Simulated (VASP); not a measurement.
Calculation: AM05 GGA, VASP's PBE PAW potentials (set 64) (plane waves; VASP).

The input files of a VASP run:

INCAR:
```
EDIFF = 1E-7   # SCF stop (eV)
LREAL = F   # projection in real space or not
ALGO = Normal   # blocked Davidson
ENCUT = 520
NELM = 100   # most electronic steps
ISMEAR = 1   # Methfessel-Paxton
SYSTEM = Mg2Sn
PREC = Accurate
LMAXMIX = 4   # l cut-off of mixed one-centre charges
LCHARG = F
SIGMA = 0.1
ISIF = 2
LASPH = T   # aspherical one-centre terms
GGA = AM   # AM05
LWAVE = F
```

**KPOINTS**
```
Automatic
0
gamma
8 8 8
0 0 0
```

POSCAR:
```
Mg2Sn
1.0
  0.0000000000   3.3458562515   3.3458562515
  3.3458562515   0.0000000000   3.3458562515
  3.3458562515   3.3458562515   0.0000000000
Mg Sn
2 1
Direct
  0.2500000000   0.2500000000   0.2500000000
  0.7500000000   0.7500000000   0.7500000000
  0.0000000000   0.0000000000   0.0000000000
```

POTCAR, in this order: Mg Sn_d (PBE.64 set). Program: vasp_std.

Output

OSZICAR:
```
       N       E                     dE             d eps       ncg     rms          rms(c)
DAV:   1     0.926699244211E+02    0.92670E+02   -0.85774E+03   759   0.145E+03
DAV:   2    -0.934573967106E+00   -0.93604E+02   -0.91931E+02   774   0.329E+02
DAV:   3    -0.787320719080E+01   -0.69386E+01   -0.68401E+01   934   0.861E+01
DAV:   4    -0.805304906733E+01   -0.17984E+00   -0.17980E+00   893   0.151E+01
DAV:   5    -0.805991932747E+01   -0.68703E-02   -0.68701E-02  1039   0.275E+00    0.331E+00
DAV:   6    -0.780600998313E+01    0.25391E+00   -0.25094E-01   889   0.221E+00    0.184E+00
DAV:   7    -0.772967289670E+01    0.76337E-01   -0.22078E-01   919   0.333E+00    0.434E-01
DAV:   8    -0.773059152591E+01   -0.91863E-03   -0.14657E-02   884   0.155E+00    0.164E-01
DAV:   9    -0.773090680899E+01   -0.31528E-03   -0.12288E-03   879   0.450E-01    0.355E-02
DAV:  10    -0.773093817064E+01   -0.31362E-04   -0.11343E-04   880   0.679E-02    0.149E-02
DAV:  11    -0.773097490058E+01   -0.36730E-04   -0.96915E-05   799   0.750E-02    0.908E-03
DAV:  12    -0.773097499218E+01   -0.91599E-07   -0.14816E-06   974   0.137E-02    0.776E-03
DAV:  13    -0.773097509430E+01   -0.10213E-06   -0.19549E-06   804   0.139E-02    0.129E-03
DAV:  14    -0.773097513520E+01   -0.40899E-07   -0.11275E-07   778   0.364E-03
   1 F= -.77309751E+01 E0= -.77312082E+01  d E =0.699124E-03
```

File OUTCAR:
```
------------------------ aborting loop because EDIFF is reached ----------------------------------------
  FORCE on cell =-STRESS in cart. coord.  units (eV):
  Direction    XX          YY          ZZ          XY          YZ          ZX
  --------------------------------------------------------------------------------------
  Total        0.5495800      0.5495800      0.5495800      0.0000000      0.0000000      0.0000000
  in kB       11.7541075     11.7541075     11.7541075      0.0000000      0.0000000      0.0000000
  external PRESSURE =      11.7541075 kB  Pullay stress =       0.0000000 kB
  volume of cell :       74.91
      direct lattice vectors                 reciprocal lattice vectors
     0.000000000  3.345856251  3.345856251    -0.149438578  0.149438578  0.149438578
     3.345856251  0.000000000  3.345856251     0.149438578 -0.149438578  0.149438578
     3.345856251  3.345856251  0.000000000     0.149438578  0.149438578 -0.149438578
  FREE ENERGIE OF THE ION-ELECTRON SYSTEM (eV)
  ---------------------------------------------------
  free  energy   TOTEN  =        -7.7309751352 eV

  energy  without entropy=       -7.7316742593  energy(sigma->0) =       -7.73120818
```
(Selected blocks of OUTCAR.)

The compound is Mg2Sn in the antifluorite structure. This cell is one point of a volume scan, at 0.97 of the reference volume.
